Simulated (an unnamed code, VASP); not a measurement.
# Zn4Se3S (ordered alloy, x = 0.75, built in the cubic cell of 8 atoms (invented)): VASP beside the unnamed code, part 2 of 2

Aim: how closely do two programs agree when they are given the same cell, functional and k mesh? The cell is generated by rule, not measured, and may not be a known phase. The cell is taken from a series of runs on this material, whose earlier steps may have relaxed, scaled, displaced or heated it; both programs get it as it stands.

VASP 6.6.1 and the unnamed code.

So far: Set-up; VASP: relaxation of cell and atoms, r2SCAN.

### 3. The unnamed code: relaxation of cell and atoms, r2SCAN

Level of this step: the unnamed code beside VASP: Kohn-Sham DFT, plane waves, r2SCAN (unnamed code).

The unnamed code runs on its PAW soft_1 files.

The same cell, functional and mesh now go to the unnamed code, which takes its cutoff from its data sets.

Input file input.yaml:

```yaml
crystal:
  lattice:
    - [5.5969701605, 0.0, 0.0]
    - [0.0, 5.5969701605, 0.0]
    - [0.0, 0.0, 5.5969701605]
  atoms:
    - { symbol: Se, position: [0.0, 0.0, 0.5] }
    - { symbol: Se, position: [0.0, 0.5, 0.0] }
    - { symbol: Se, position: [0.5, 0.0, 0.0] }
    - { symbol: S, position: [0.5, 0.5, 0.5] }
    - { symbol: Zn, position: [0.2565219394, 0.2565219394, 0.7434780606] }
    - { symbol: Zn, position: [0.2565219394, 0.7434780606, 0.2565219394] }
    - { symbol: Zn, position: [0.7434780606, 0.2565219394, 0.2565219394] }
    - { symbol: Zn, position: [0.7434780606, 0.7434780606, 0.7434780606] }
kpoints:
  mp_grid: { grid: [4, 4, 4] }
hamiltonian:
  xc: r2scan
  pseudopotentials: { kind: paw, paw: { folder: soft_1 } }
scf:
  occupations: { method: fixed }
output:
  forces: true
  stress: true
  eigenvalues: true
relax:
  adjacent_minimum: "off"
  f_tol: 0.001
  max_steps: 60
  cell: { stress_tol: 0.01 }
```

Launch:

```sh
> dft run input.yaml --threads 4 --pin off --max-ram 9216MiB --backend cpu --events-out ev --progress --plain --runs-dir out
```

Numbers of over 12 decimals in the logs are rounded to 6 here.

Output:

```text
Engine: dft, x86_64-unknown-linux-gnu
Pseudopotentials: kind: paw
Pseudopotential: Se, paw, valence charge 16, recommended cutoff 500 eV (meta_gga), soft_1/Se.paw
Pseudopotential: S, paw, valence charge 6, recommended cutoff 500 eV (meta_gga), soft_1/S.paw
Pseudopotential: Zn, paw, valence charge 12, recommended cutoff 500 eV (meta_gga), soft_1/Zn.paw
Functional definition: r2SCAN
  parameter k0 = 0.174
  parameter k1 = 0.065
  parameter a1 = 4.9479
  exchange = r2scan_x(k0 = k0, k1 = k1, a1 = a1)
  correlation = r2scan_c
Crystal: 8 atoms, lattice volume = 175.331 Å³
Basis set: ecut = 500 eV, 4457 PW (Γ), exchange–correlation on 180×180×180 points (64 copies of the dense FFT grid, shifted against one another)
Bands: 62, of which v1, the nominal top of the filled ones, is band 51 counted from 1 (50 counted from 0)
Symmetry: 24 space group operations
Space group: P-43m (ITA 215), of the structure as read, at distance tolerance 5.6e-5 Å
k-points: 10 of 64 (time reversal used)
Non-local potential: Se, projectors of the file, l = 0: 2, l = 1: 2, l = 2: 3, l = 3: 1
Non-local potential: S, projectors of the file, l = 0: 2, l = 1: 2, l = 2: 1
Non-local potential: Zn, projectors of the file, l = 0: 2, l = 1: 2, l = 2: 3, l = 3: 1
PAW form: soft (Blöchl's): semilocal exchange-correlation on the pseudo side does not see the compensation charge
PAW frozen core: Se, regenerated for the run's functional (the file was generated under x = pbe(κ = 0.804, μ = 0.219515), c = pbe(β = 0.066725))
PAW frozen core: S, regenerated for the run's functional (the file was generated under x = pbe(κ = 0.804, μ = 0.219515), c = pbe(β = 0.066725))
PAW frozen core: Zn, regenerated for the run's functional (the file was generated under x = pbe(κ = 0.804, μ = 0.219515), c = pbe(β = 0.066725))
PAW one-centre angular grid: Se, 590 points (default); XC on 160 Gauss nodes
PAW one-centre angular grid: S, 302 points (default); XC on 160 Gauss nodes
PAW one-centre angular grid: Zn, 590 points (default); XC on 160 Gauss nodes
Initial density: superposition of atomic densities (chi_scale 0.1, normalization cell, long waves kept (reshape's long-wave potential 0.03 eV rms))
Initial wavefunctions: pseudopotential atomic-orbital guess
Functional: x = r2scan, c = r2scan; τ floored in thin density (d = 2e-4 eV/Å³)
SCF iter   1: F=—  HF=-30651.094752 eV  |F-HF|=—  |Δ(HF+E_count)|=         —  Δρ=7.00e-2  dr2=4.91e0  dr2_τ=3.27e-2  ethr=3.10e-3  ⟨swp⟩=5.0  Hψ=2288  notcnv=0  defer=80
preconditioner: auto → Resta (q_TF=auto, 2.493 Å⁻¹)  ε∞=4.6  [insulator: Δε(μ)=1.758 eV  Ē_g=12.604 eV  n_scr=32 (ndim 8)  ℏωp=23.8 eV  f_vac=0.030  ε∞_Penn≈4.6]
SCF iter   2: F=—  HF=-30650.048929 eV  |F-HF|=—  |Δ(HF+E_count)|=    1.05e0  Δρ=1.94e-2  dr2=4.75e-1  dr2_τ=9.30e-3  ethr=3.10e-3  ⟨swp⟩=2.5  Hψ=1108  notcnv=0  defer=65
SCF iter   3: F=—  HF=-30649.938317 eV  |F-HF|=—  |Δ(HF+E_count)|=   1.11e-1  Δρ=1.39e-2  dr2=2.27e-1  dr2_τ=1.68e-3  ethr=4.66e-4  ⟨swp⟩=2.1  Hψ=1076  notcnv=0  defer=76
SCF iter   4: F=—  HF=-30649.932763 eV  |F-HF|=—  |Δ(HF+E_count)|=   5.55e-3  Δρ=4.60e-3  dr2=2.42e-2  dr2_τ=2.20e-4  ethr=2.22e-4  ⟨swp⟩=2.6  Hψ=939  notcnv=0  defer=81
SCF iter   5: F=—  HF=-30649.940201 eV  |F-HF|=—  |Δ(HF+E_count)|=   7.44e-3  Δρ=1.07e-3  dr2=1.57e-3  dr2_τ=9.23e-5  ethr=2.37e-5  ⟨swp⟩=2.4  Hψ=1068  notcnv=0  defer=87
SCF iter   6: F=—  HF=-30649.940200 eV  |F-HF|=—  |Δ(HF+E_count)|=   8.49e-7  Δρ=5.18e-4  dr2=2.88e-4  dr2_τ=3.59e-6  ethr=1.54e-6  ⟨swp⟩=2.0  Hψ=1104  notcnv=0  defer=86
SCF iter   7: F=—  HF=-30649.940299 eV  |F-HF|=—  |Δ(HF+E_count)|=   9.89e-5  Δρ=1.37e-4  dr2=3.43e-5  dr2_τ=4.77e-7  ethr=2.82e-7  ⟨swp⟩=2.0  Hψ=1080  notcnv=0  defer=74
SCF iter   8: F=—  HF=-30649.940259 eV  |F-HF|=—  |Δ(HF+E_count)|=   3.95e-5  Δρ=7.36e-5  dr2=4.12e-6  dr2_τ=6.22e-8  ethr=3.36e-8  ⟨swp⟩=2.0  Hψ=1080  notcnv=0  defer=52
SCF iter   9: F=—  HF=-30649.940262 eV  |F-HF|=—  |Δ(HF+E_count)|=   2.61e-6  Δρ=1.01e-5  dr2=1.17e-7  dr2_τ=8.67e-9  ethr=4.04e-9  ⟨swp⟩=2.0  Hψ=838  notcnv=0  defer=52
SCF iter  10: F=-30649.940262 eV  HF=-30649.940262 eV  |F-HF|=1.03e-9  |Δ(HF+E_count)|=   9.12e-8  Δρ=1.69e-6  dr2=5.53e-9  dr2_τ=2.25e-10  ethr=9.80e-11  ⟨swp⟩=14.5  Hψ=3498  notcnv=0
SCF 1 converged in 10 iterations: F = -30649.940262 eV  dr2 = 5.53e-9
  greatest PAW one-centre occupation: 1.000 electrons in one spin orbital (limit 2), on the Se atom at site 2 (counted from 0), in its partial waves of l = 2
relax step   1: F+E_penalty+E_count = -30649.94026193 eV  Δ(F+E_penalty+E_count) = +0.000e0 eV  max|allowed force component| = 2.904e-4 eV/Å  Δτ_max = 0.0000 Å  P = -0.006 GPa  Ω = 175.331 Å³  (10 SCF iters, dr2 threshold 1.00e-7 eV, accepted)
Initial density: handed on by an earlier stage of this run
Initial wavefunctions: pseudopotential atomic-orbital guess (no wavefunctions were taken with the density)
iter 1 solved again at ethr=3.64e-8 eV; its pass at ethr=3.10e-3 eV (dr2=3.71e-5 eV) is discarded
SCF iter   1: F=—  HF=-30649.940292 eV  |F-HF|=—  |Δ(HF+E_count)|=         —  Δρ=1.85e-6  dr2=6.22e-9  dr2_τ=2.49e-10  ethr=3.64e-8  ⟨swp⟩=4.1  Hψ=4190  notcnv=0  defer=87
preconditioner: auto → Resta (q_TF=auto, 2.493 Å⁻¹)  ε∞=5.2  [insulator: Δε(μ)=2.008 eV  Ē_g=11.671 eV  n_scr=32 (ndim 8)  ℏωp=23.8 eV  f_vac=0.093  ε∞_Penn≈5.2]
SCF iter   2: F=—  HF=-30649.940262 eV  |F-HF|=—  |Δ(HF+E_count)|=   3.02e-5  Δρ=9.56e-7  dr2=1.97e-9  dr2_τ=3.84e-11  ethr=6.10e-12  ⟨swp⟩=3.3  Hψ=1545  notcnv=0  defer=78
SCF iter   3: F=—  HF=-30649.940262 eV  |F-HF|=—  |Δ(HF+E_count)|=   1.36e-9  Δρ=6.49e-7  dr2=6.26e-10  dr2_τ=1.05e-11  ethr=1.93e-12  ⟨swp⟩=2.0  Hψ=890  notcnv=0  defer=78
SCF iter   4: F=—  HF=-30649.940262 eV  |F-HF|=—  |Δ(HF+E_count)|=  4.73e-11  Δρ=2.81e-7  dr2=1.33e-10  dr2_τ=2.89e-12  ethr=1.00e-12  ⟨swp⟩=2.0  Hψ=828  notcnv=0  defer=78
SCF iter   5: F=—  HF=-30649.940262 eV  |F-HF|=—  |Δ(HF+E_count)|=  4.00e-11  Δρ=9.36e-8  dr2=1.43e-11  dr2_τ=2.71e-13  ethr=1.00e-12  ⟨swp⟩=1.0  Hψ=570  notcnv=0  defer=78
SCF iter   6: F=-30649.940262 eV  HF=-30649.940262 eV  |F-HF|=3.64e-12  |Δ(HF+E_count)|=  3.64e-12  Δρ=1.75e-8  dr2=6.40e-13  dr2_τ=1.80e-14  ethr=1.00e-12  ⟨swp⟩=15.6  Hψ=4263  notcnv=0
SCF 2 converged in 6 iterations: F = -30649.940262 eV  dr2 = 6.40e-13
  greatest PAW one-centre occupation: 1.000 electrons in one spin orbital (limit 2), on the Se atom at site 1 (counted from 0), in its partial waves of l = 2
relax step   2: F+E_penalty+E_count = -30649.94026193 eV  Δ(F+E_penalty+E_count) = -1.397e-9 eV  max|allowed force component| = 2.889e-4 eV/Å  Δτ_max = 0.0000 Å  P = -0.006 GPa  Ω = 175.331 Å³  stress off target by 5.54e-3 GPa  SCF on the basis re-selected at this cell (its energy is not comparable with the rows above)  (6 SCF iters)
basis re-selected at this cell: Δ(F+E_penalty+E_count) = -1.397e-9 eV, ΔP = -0.000 GPa vs the last step (what re-selecting the basis moved, of the pressure what is left beyond the Pulay correction that the steps carried, after the strain that the cell walked since its last selection, with what the two solves' SCF thresholds leave and, on support functions, any second-order correction that the steps lacked; it is no m [...]
SCF converged after 6 iterations
Free energy (F): -30649.940262 eV
Harris-Foulkes:  -30649.940262 eV  (|F-HF|=3.64e-12)
Internal energy: -30649.940262 eV  (E = F + TS)
E sigma→0 (E₀):  -30649.940262 eV
Fermi energy:    6.127769 eV
--- Per-component energies (eV) ---
  E_band       = -1220.009239
  E_kinetic    = 1022.966640
  E_local      = -17044.909810  (includes V_loc(G=0)·N_el)
  E_nonlocal   = 2278.492147
  E_hartree    = 7718.103362
  E_xc         = -605.612948
  E_vxc        = -585.166723  (∫ρ·V_xc dr)
  E_paw        = -14708.106225  (= ΣΔE_a)
  E_vpaw       = -2356.586672  (= ΣTr[D̂ρ^β])
  E_aug_tail   = 0.000273  (compensation charges beyond the density's cutoff)
  E_vtau       = 28.988201  (kinetic-family band-sum trace: ∫τ·v_τ [+ j·A + Jᵃ·Aᵃ] dr)
  E_ewald      = -9304.739186
  E_core_change = -6.134514  (= ΣΔE_core)
  E_smearing   = -0.000000  (= −TS)
  E_closure    = -0.000000  (closes the sum)
  Σ components = -30649.940262   (vs F -30649.940262, Δ=0.00e0)
--- Forces (eV/Å), atoms counted from 1 ---
  atom   1  Se    -0.00000000     0.00000000    -0.00000000
  atom   2  Se    -0.00000000     0.00000000    -0.00000000
  atom   3  Se    -0.00000000     0.00000000     0.00000000
  atom   4  S     -0.00000000     0.00000000    -0.00000000
  atom   5  Zn     0.00028886     0.00028886    -0.00028886
  atom   6  Zn     0.00028886    -0.00028886     0.00028886
  atom   7  Zn    -0.00028886     0.00028886     0.00028886
  atom   8  Zn    -0.00028886    -0.00028886    -0.00028886
  max |Σ_I F_I| component: 1.74e-16 eV/Å
--- Stress (GPa, compression-positive) ---
       -0.005542       0.000000      -0.000000
       -0.000000      -0.005542      -0.000000
        0.000000      -0.000000      -0.005542
  P = ⅓ Tr σ = -0.0055 GPa (-0.055 kbar)
--- Band table (eV; the first three rows and the last of 10) ---
  k-point 0: bands = [... 47 lower, 3.9587, 6.1278, 6.1278, 6.1278, 8.1359, 9.4129, 9.4129, 9.7906, ... 7 higher]
  k-point 1: bands = [... 47 lower, 4.1297, 4.9508, 5.7054, 5.7054, 9.3944, 9.7998, 10.3534, 10.3655, ... 7 higher]
  k-point 2: bands = [... 47 lower, 4.6744, 4.6744, 5.0095, 5.0095, 10.4958, 10.5909, 10.6876, 10.7942, ... 7 higher]
  k-point 9: bands = [... 47 lower, 5.3464, 5.3464, 5.4668, 5.4668, 9.1389, 9.4037, 9.4037, 9.4037, ... 7 higher]
--- Relaxed structure (1 steps of the walk, 1 accepted, 1 SCFs on fresh bases) ---
  F+E_penalty+E_count = -30649.94026193 eV   max|allowed force component| = 2.889e-4 eV/Å   (the final SCF, on the basis selected at the relaxed cell)
  cell:  # Å, volume = 175.3311 Å³
    - [5.5969701605, 0.0, 0.0]
    - [0.0, 5.5969701605, 0.0]
    - [0.0, 0.0, 5.5969701605]
  atoms:
    - { symbol: Se, position: [0.0, 0.0, 0.500000] }
    - { symbol: Se, position: [0.0, 0.500000, 0.0] }
    - { symbol: Se, position: [0.500000, 0.0, 0.0] }
    - { symbol: S, position: [0.500000, 0.500000, 0.500000] }
    - { symbol: Zn, position: [0.256522, 0.256522, 0.7434780606] }
    - { symbol: Zn, position: [0.256522, 0.7434780606, 0.256522] }
    - { symbol: Zn, position: [0.7434780606, 0.256522, 0.256522] }
    - { symbol: Zn, position: [0.7434780606, 0.7434780606, 0.7434780606] }
```

Wall time 28 s (4 threads of Intel Xeon at 2.50GHz (Skylake/Cascade Lake), shared host); peak memory 0.94 GiB.

### 4. Comparison

Known differences besides the potentials themselves: VASP keeps PBE cores, the unnamed code makes them for the functional; fixed occupations in the unnamed code, narrow Gaussian smearing in VASP; the data sets hold 102 valence electrons in the unnamed code (on its PAW soft_1 files) and 72 in VASP; the cutoff is 500 eV in the unnamed code and 550 eV in VASP; the unnamed code adds a Pulay correction to the stress that steers its cell, VASP none. Total energies have different zeros and are not compared.

Both answers:

```
                                         quantity  unnamed   VASP  difference
                                      volume (Å³)  175.33  175.39     -0.04 %
edge a after relaxation, in the typed setting (Å)   5.597   5.598     -0.01 %
```

### 5. Results

```yaml
difference_in_volume_relaxation_of_cell_and_atoms_r2scan: -0.036 %
```

What this shows: The difference in volume is -0.036 % (relaxation of cell and atoms, r2SCAN), within the 1.2 % picked in this series as the mark of a large difference, as far as the stopping tolerances let one tell. The data sets hold unlike numbers of valence electrons (102 in the unnamed code and 72 in VASP), so part of the differences may come from the potentials. How closely two codes agree says nothing of how well the functional describes the real material.

[Lines on the potential files, build, host, timing and source positions are cut from VASP's logs without a mark.]

[Logs are printed without paths, hosts, clocks, repeated set-up lines and the standing remarks that a program may print on its own settings, such as how far it seeks lower states.]

[Hosts, paths, dates, database ids (printed as entryN), source tags and the programs' standing remarks are cut or masked in the printed files.]

[VASP runs that did not converge can be left out without a line of their own.]
